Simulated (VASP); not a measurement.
Method: PBE GGA, VASP's PBE PAW potentials (set 64) (plane waves; VASP).

VASP input:

KPOINTS:
```
Automatic mesh
0
Gamma
1 1 1
0 0 0
```

INCAR:
```
SYSTEM = In32ZnP32
PREC = Normal; ENCUT = 400; LREAL = Auto
LASPH = .TRUE.; ISYM = 0; NELECT = 270.0
EDIFF = 1E-5; NELM = 100; NELMIN = 4
ALGO = Fast; LMAXMIX = 4
ISMEAR = 0; SIGMA = 0.05
GGA = PE
IBRION = 2; NSW = 60; ISIF = 2
EDIFFG = -0.03
LWAVE = .FALSE.; LCHARG = .FALSE.
```

**POSCAR**
```
In32ZnP32
1
   11.9995217336     0.0000000000     0.0000000000
    0.0000000000    11.9995217336    -0.0000000000
   -0.0000000000    -0.0000000000    11.9995217336
In P Zn
32 32 1
Direct
  0.5000000000   0.0000000000   0.0000000000
  0.7500000000   0.2500000000   0.0000000000
  0.7500000000   0.0000000000   0.2500000000
  0.0000000000   0.0000000000   0.0000000000
  0.2500000000   0.2500000000   0.0000000000
  0.5000000000   0.5000000000   0.0000000000
  0.7500000000   0.7500000000   0.0000000000
  0.2500000000   0.0000000000   0.2500000000
  0.4979310000   0.2463320000   0.2536390000
  0.7500000000   0.5000000000   0.2500000000
  0.5000000000   0.0000000000   0.5000000000
  0.7500000000   0.2500000000   0.5000000000
  0.7500000000   0.0000000000   0.7500000000
  0.0000000000   0.5000000000   0.0000000000
  0.2500000000   0.7500000000   0.0000000000
  0.0000000000   0.2500000000   0.2500000000
  0.2473530000   0.5019100000   0.2510010000
  0.5000000000   0.7500000000   0.2500000000
  0.0000000000   0.0000000000   0.5000000000
  0.2533820000   0.2493200000   0.5004440000
  0.4995470000   0.4976530000   0.5032850000
  0.7500000000   0.7500000000   0.5000000000
  0.2500000000   0.0000000000   0.7500000000
  0.5000000000   0.2500000000   0.7500000000
  0.7500000000   0.5000000000   0.7500000000
  0.0000000000   0.7500000000   0.2500000000
  0.0000000000   0.5000000000   0.5000000000
  0.2500000000   0.7500000000   0.5000000000
  0.0000000000   0.2500000000   0.7500000000
  0.2500000000   0.5000000000   0.7500000000
  0.5000000000   0.7500000000   0.7500000000
  0.0000000000   0.7500000000   0.7500000000
  0.6250000000   0.1250000000   0.1250000000
  0.8750000000   0.3750000000   0.1250000000
  0.8750000000   0.1250000000   0.3750000000
  0.1250000000   0.1250000000   0.1250000000
  0.3740430000   0.3735980000   0.1251130000
  0.6250000000   0.6250000000   0.1250000000
  0.8750000000   0.8750000000   0.1250000000
  0.3713870000   0.1210140000   0.3720400000
  0.6253970000   0.3789800000   0.3783840000
  0.8750000000   0.6250000000   0.3750000000
  0.6250000000   0.1250000000   0.6250000000
  0.8750000000   0.3750000000   0.6250000000
  0.8750000000   0.1250000000   0.8750000000
  0.1250000000   0.6250000000   0.1250000000
  0.3750000000   0.8750000000   0.1250000000
  0.1260020000   0.3730020000   0.3764890000
  0.3759010000   0.6266260000   0.3753440000
  0.6250000000   0.8750000000   0.3750000000
  0.1250000000   0.1250000000   0.6250000000
  0.3760340000   0.3789900000   0.6264110000
  0.6250000000   0.6250000000   0.6250000000
  0.8750000000   0.8750000000   0.6250000000
  0.3750000000   0.1250000000   0.8750000000
  0.6250000000   0.3750000000   0.8750000000
  0.8750000000   0.6250000000   0.8750000000
  0.1250000000   0.8750000000   0.3750000000
  0.1250000000   0.6250000000   0.6250000000
  0.3750000000   0.8750000000   0.6250000000
  0.1250000000   0.3750000000   0.8750000000
  0.3750000000   0.6250000000   0.8750000000
  0.6250000000   0.8750000000   0.8750000000
  0.1250000000   0.8750000000   0.8750000000
  0.3760430000   0.3773610000   0.3753720000
```

POTCAR, in this order: In P Zn (PBE.64 set). Program: vasp_gam.

The resulting files:

File OSZICAR:
```
...
RMM:   8    -0.254874962480E+03    0.12560E-05   -0.66262E-05   308   0.139E-02
   5 F= -.25487496E+03 E0= -.25487496E+03  d E =-.124919E+00
       N       E                     dE             d eps       ncg     rms          rms(c)
DAV:   1    -0.254875533208E+03   -0.56947E-03   -0.29813E-01   368   0.860E-01    0.250E-01
RMM:   2    -0.254877185155E+03   -0.16519E-02   -0.19026E-02   336   0.265E-01    0.746E-02
RMM:   3    -0.254877633107E+03   -0.44795E-03   -0.43143E-03   364   0.126E-01    0.993E-02
RMM:   4    -0.254877650242E+03   -0.17135E-04   -0.51607E-04   353   0.511E-02    0.880E-02
RMM:   5    -0.254877630409E+03    0.19833E-04   -0.74210E-04   342   0.399E-02    0.269E-02
RMM:   6    -0.254877660990E+03   -0.30581E-04   -0.17115E-04   340   0.225E-02    0.391E-02
RMM:   7    -0.254877612206E+03    0.48784E-04   -0.41563E-05   243   0.105E-02    0.250E-02
RMM:   8    -0.254877600508E+03    0.11698E-04   -0.23056E-04   363   0.166E-02    0.732E-03
RMM:   9    -0.254877596693E+03    0.38154E-05   -0.24626E-05   229   0.795E-03
   6 F= -.25487760E+03 E0= -.25487760E+03  d E =-.127553E+00
       N       E                     dE             d eps       ncg     rms          rms(c)
DAV:   1    -0.254900650522E+03   -0.23050E-01   -0.89539E-01   344   0.168E+00    0.533E-01
RMM:   2    -0.254904497263E+03   -0.38467E-02   -0.53161E-02   336   0.467E-01    0.140E-01
RMM:   3    -0.254905544774E+03   -0.10475E-02   -0.12477E-02   368   0.220E-01    0.117E-01
RMM:   4    -0.254905431525E+03    0.11325E-03   -0.13164E-03   338   0.862E-02    0.619E-02
RMM:   5    -0.254905441690E+03   -0.10165E-04   -0.75308E-04   339   0.516E-02    0.222E-02
RMM:   6    -0.254905428413E+03    0.13277E-04   -0.11594E-04   338   0.251E-02    0.175E-02
RMM:   7    -0.254905424265E+03    0.41488E-05   -0.10723E-04   318   0.159E-02    0.724E-03
RMM:   8    -0.254905423772E+03    0.49249E-06   -0.15794E-05   204   0.916E-03
   7 F= -.25490542E+03 E0= -.25490542E+03  d E =-.278271E-01
       N       E                     dE             d eps       ncg     rms          rms(c)
DAV:   1    -0.254908563555E+03   -0.31393E-02   -0.20784E-01   360   0.806E-01    0.256E-01
RMM:   2    -0.254909445643E+03   -0.88209E-03   -0.12231E-02   336   0.224E-01    0.671E-02
RMM:   3    -0.254909689240E+03   -0.24360E-03   -0.28996E-03   369   0.106E-01    0.568E-02
RMM:   4    -0.254909662778E+03    0.26462E-04   -0.30323E-04   337   0.414E-02    0.303E-02
RMM:   5    -0.254909664342E+03   -0.15645E-05   -0.17810E-04   334   0.252E-02    0.109E-02
RMM:   6    -0.254909661136E+03    0.32063E-05   -0.27276E-05   222   0.122E-02
   8 F= -.25490966E+03 E0= -.25490966E+03  d E =-.320644E-01
       N       E                     dE             d eps       ncg     rms          rms(c)
DAV:   1    -0.254909936724E+03   -0.27238E-03   -0.30472E-02   392   0.310E-01    0.101E-01
RMM:   2    -0.254910080448E+03   -0.14372E-03   -0.19256E-03   336   0.884E-02    0.254E-02
RMM:   3    -0.254910117008E+03   -0.36559E-04   -0.43682E-04   367   0.413E-02    0.230E-02
RMM:   4    -0.254910112460E+03    0.45472E-05   -0.47378E-05   262   0.165E-02
   9 F= -.25491011E+03 E0= -.25491011E+03  d E =-.325158E-01
       N       E                     dE             d eps       ncg     rms          rms(c)
DAV:   1    -0.254917186487E+03   -0.70695E-02   -0.63914E-01   336   0.139E+00    0.414E-01
RMM:   2    -0.254920090081E+03   -0.29036E-02   -0.37217E-02   336   0.399E-01    0.875E-02
RMM:   3    -0.254920842950E+03   -0.75287E-03   -0.80029E-03   351   0.190E-01    0.103E-01
RMM:   4    -0.254920877071E+03   -0.34121E-04   -0.11538E-03   352   0.800E-02    0.793E-02
RMM:   5    -0.254920859076E+03    0.17995E-04   -0.69597E-04   339   0.475E-02    0.255E-02
RMM:   6    -0.254920849877E+03    0.91995E-05   -0.90661E-05   323   0.225E-02
  10 F= -.25492085E+03 E0= -.25492085E+03  d E =-.107374E-01
       N       E                     dE             d eps       ncg     rms          rms(c)
DAV:   1    -0.254921199596E+03   -0.34052E-03   -0.25085E-01   360   0.869E-01    0.262E-01
RMM:   2    -0.254922381017E+03   -0.11814E-02   -0.15123E-02   336   0.253E-01    0.560E-02
RMM:   3    -0.254922694649E+03   -0.31363E-03   -0.32817E-03   351   0.121E-01    0.680E-02
RMM:   4    -0.254922710202E+03   -0.15553E-04   -0.47866E-04   353   0.511E-02    0.536E-02
RMM:   5    -0.254922703960E+03    0.62417E-05   -0.31699E-04   339   0.311E-02    0.191E-02
RMM:   6    -0.254922698503E+03    0.54572E-05   -0.40160E-05   258   0.148E-02
  11 F= -.25492270E+03 E0= -.25492270E+03  d E =-.125860E-01
       N       E                     dE             d eps       ncg     rms          rms(c)
DAV:   1    -0.254925142757E+03   -0.24388E-02   -0.46081E-01   336   0.119E+00    0.357E-01
RMM:   2    -0.254927488338E+03   -0.23456E-02   -0.27994E-02   336   0.345E-01    0.787E-02
RMM:   3    -0.254928086847E+03   -0.59851E-03   -0.61175E-03   358   0.163E-01    0.860E-02
RMM:   4    -0.254928094416E+03   -0.75689E-05   -0.83523E-04   357   0.681E-02    0.639E-02
RMM:   5    -0.254928069181E+03    0.25234E-04   -0.45567E-04   336   0.405E-02    0.186E-02
RMM:   6    -0.254928067217E+03    0.19646E-05   -0.67553E-05   304   0.202E-02
  12 F= -.25492807E+03 E0= -.25492807E+03  d E =-.536871E-02
       N       E                     dE             d eps       ncg     rms          rms(c)
DAV:   1    -0.254927254651E+03    0.81453E-03   -0.20679E-01   352   0.798E-01    0.240E-01
RMM:   2    -0.254928344056E+03   -0.10894E-02   -0.12951E-02   336   0.234E-01    0.532E-02
RMM:   3    -0.254928622598E+03   -0.27854E-03   -0.28260E-03   357   0.111E-01    0.601E-02
RMM:   4    -0.254928626154E+03   -0.35561E-05   -0.39105E-04   357   0.464E-02    0.448E-02
RMM:   5    -0.254928615337E+03    0.10817E-04   -0.22586E-04   336   0.280E-02    0.139E-02
RMM:   6    -0.254928613480E+03    0.18573E-05   -0.32470E-05   232   0.140E-02
  13 F= -.25492861E+03 E0= -.25492861E+03  d E =-.591498E-02
       N       E                     dE             d eps       ncg     rms          rms(c)
DAV:   1    -0.254928745369E+03   -0.13003E-03   -0.46125E-01   336   0.116E+00    0.366E-01
RMM:   2    -0.254931119976E+03   -0.23746E-02   -0.28883E-02   336   0.348E-01    0.838E-02
RMM:   3    -0.254931708044E+03   -0.58807E-03   -0.61920E-03   353   0.164E-01    0.875E-02
RMM:   4    -0.254931715235E+03   -0.71907E-05   -0.86989E-04   353   0.693E-02    0.656E-02
RMM:   5    -0.254931692889E+03    0.22345E-04   -0.48219E-04   338   0.397E-02    0.191E-02
RMM:   6    -0.254931687161E+03    0.57281E-05   -0.62481E-05   287   0.189E-02
  14 F= -.25493169E+03 E0= -.25493169E+03  d E =-.307368E-02
       N       E                     dE             d eps       ncg     rms          rms(c)
DAV:   1    -0.254931682180E+03    0.10710E-04   -0.30839E-05   304   0.180E-02    0.672E-03
RMM:   2    -0.254931683083E+03   -0.90377E-06   -0.13154E-05   197   0.838E-03    0.567E-03
RMM:   3    -0.254931683171E+03   -0.87233E-07   -0.18537E-06   172   0.365E-03    0.532E-03
RMM:   4    -0.254931683157E+03    0.13084E-07   -0.31136E-07   103   0.195E-03
  15 F= -.25493168E+03 E0= -.25493168E+03  d E =-.306968E-02
       N       E                     dE             d eps       ncg     rms          rms(c)
DAV:   1    -0.254932156408E+03   -0.47324E-03   -0.10768E-01   336   0.583E-01    0.203E-01
RMM:   2    -0.254932728724E+03   -0.57232E-03   -0.76510E-03   336   0.176E-01    0.482E-02
RMM:   3    -0.254932862584E+03   -0.13386E-03   -0.16494E-03   362   0.824E-02    0.409E-02
RMM:   4    -0.254932847973E+03    0.14610E-04   -0.20014E-04   338   0.339E-02    0.178E-02
RMM:   5    -0.254932849878E+03   -0.19052E-05   -0.77411E-05   326   0.185E-02
  16 F= -.25493285E+03 E0= -.25493285E+03  d E =-.116672E-02
```

### OUTCAR
```
------------------------ aborting loop because EDIFF is reached ----------------------------------------
  FORCE on cell =-STRESS in cart. coord.  units (eV):
  Direction    XX          YY          ZZ          XY          YZ          ZX
  --------------------------------------------------------------------------------------
  Total       34.8662311     34.7838929     34.8775534     -0.0487460      0.0470419      0.2367274
  in kB       32.3313454     32.2549934     32.3418445     -0.0452020      0.0436218      0.2195166
  external PRESSURE =      32.3093944 kB  Pullay stress =       0.0000000 kB
  volume of cell :     1727.79
      direct lattice vectors                 reciprocal lattice vectors
    11.999521734  0.000000000  0.000000000     0.083336655  0.000000000  0.000000000
     0.000000000 11.999521734  0.000000000     0.000000000  0.083336655  0.000000000
     0.000000000  0.000000000 11.999521734     0.000000000  0.000000000  0.083336655
  FREE ENERGIE OF THE ION-ELECTRON SYSTEM (eV)
  ---------------------------------------------------
  free  energy   TOTEN  =      -254.9328498784 eV

  energy  without entropy=     -254.9328498784  energy(sigma->0) =     -254.93284988

 reached required accuracy - stopping structural energy minimisation
```
(Selected blocks of OUTCAR.)

**CONTCAR**
```
In32ZnP32
   1.00000000000000
    11.9995217336000000    0.0000000000000000    0.0000000000000000
     0.0000000000000000   11.9995217336000000    0.0000000000000000
     0.0000000000000000    0.0000000000000000   11.9995217336000000
  In              P               Zn
    32    32     1
Direct
     0.4999632309010716    0.9978167205494585    0.9981651129754747
     0.7522724504176860    0.2499340301229065    0.9981242791135192
     0.7520248800946593    0.9977659798832706    0.2500110942620641
     0.0003016957717492    0.0006331983879941    0.0004616373980938
     0.2504533537850696    0.2504974659423748    0.9998826085257067
     0.4991656929412188    0.4989225353086448    0.0002717518079808
     0.7491563811081522    0.7491715137683422    0.0007364627461002
     0.2502281682129830    0.9993653842225196    0.2503705254835755
     0.5079892870455873    0.2408082212548215    0.2424994102923769
     0.7501494693334981    0.4992315233670743    0.2506845992845945
     0.4997503030128913    0.9989274706006406    0.4997952615916657
     0.7505339173224823    0.2504802833602441    0.4996902044028914
     0.7489979674657515    0.0008270768016924    0.7491442429258930
     0.9974852753071758    0.4998639779310632    0.9979047291618421
     0.2501287292805083    0.7523961013507077    0.9976856926603092
     0.9997752169417867    0.2502459101948533    0.2505707242059080
     0.2397856137933134    0.5094273907122632    0.2410992426220467
     0.4993695006930774    0.7498125999308365    0.2507676664212134
     0.9982701594345320    0.9980755005029712    0.5000469708102957
     0.2427167311618492    0.2421186007154472    0.5082424638797266
     0.5098501927184781    0.5089675829991851    0.5101778751057446
     0.7526805217058007    0.7522633578809115    0.5000551362037845
     0.2499022750563588    0.9979776770209426    0.7521219940660427
     0.4996340900359930    0.2502196445258774    0.7508485823020961
     0.7522404303184569    0.4997737274838424    0.7528271691546190
     0.9971543111998629    0.7522942155020281    0.2501752319918041
     0.9995826707804606    0.4993770842283616    0.4999396674507505
     0.2505520764079446    0.7502141974818095    0.4995481694603824
     0.9979765495448032    0.2497549598035087    0.7523400189453960
     0.2503789569041832    0.4995789793053988    0.7506367258393942
     0.4997659388460786    0.7521900395703992    0.7528753745752064
     0.0004992451135538    0.7496314120342150    0.7493720240171590
     0.6309527877901759    0.1190942289520766    0.1192264525673777
     0.8750541620412418    0.3748426368008492    0.1245202364390380
     0.8749627398975888    0.1241103986816307    0.3750937273560581
     0.1253406997117930    0.1253183255320491    0.1254427450733448
     0.3744617134363851    0.3748688430747012    0.1278218617876492
     0.6243384161655775    0.6240998916425157    0.1255526128333577
     0.8746878059681054    0.8750578130668729    0.1236271271728702
     0.3748791759743954    0.1261069580568600    0.3753738190599474
     0.6227976585774375    0.3748664917821993    0.3754638918534583
     0.8749188029888677    0.6254882082456470    0.3751682117436588
     0.6243032552452494    0.1255940428081214    0.6243072618305137
     0.8749103504977225    0.3748912146633916    0.6261989393824241
     0.8746570222974143    0.1237308120029954    0.8748774808322840
     0.1180208516118874    0.6319768919348062    0.1183397278326856
     0.3750622384448214    0.8746594334761454    0.1244507248420922
     0.1269394632197240    0.3749388630279997    0.3751962568293194
     0.3751009450651802    0.6223043288854904    0.3752939838289087
     0.6259028192660415    0.8745578632845186    0.3750694487120194
     0.1194874147625043    0.1194812043577076    0.6308098215563569
     0.3754531326032192    0.3752380969491089    0.6234905154757568
     0.6319014621088017    0.6318314487296616    0.6321326899867019
     0.8750649984734667    0.8754993032243794    0.6262102775234007
     0.3749808838610625    0.1241134952413646    0.8752734214767711
     0.6257631866871248    0.3748167998813564    0.8753937859029367
     0.8750544825267992    0.6264401934334582    0.8751298632527700
     0.1241282521610020    0.8746789629898005    0.3750046024202521
     0.1255131760759144    0.6244635542781034    0.6245677112692590
     0.3750036553747123    0.8746654184197266    0.6260444589965730
     0.1241483677276184    0.3749126979326279    0.8752094594026789
     0.3751198372053098    0.6254828855492988    0.8754916387472435
     0.6262668209610364    0.8752076123983220    0.8752276572374933
     0.1236604503547930    0.8751268315183041    0.8749657807006406
     0.3754476882600056    0.3777558864333107    0.3744731563904899
```

The cell is charged, with a uniform compensating background. The total energy has no correction for the finite size of the charged cell, and the pressure holds a spurious part from the charge. The supercell is sampled at Γ alone, which is coarse: total energies, pressure and levels can be off, energies of defects by several tenths of an eV.

The cell is a supercell with a defect, built from InP (zinc blende): Zn_i (interstitial Zn), charge -2. Interstitial Zn is a donor in InP, so the added electrons fill conduction-like levels: this is a hypothetical charge state, not one expected to be stable. The run is not spin-polarised, so no state with unpaired spins was tried.
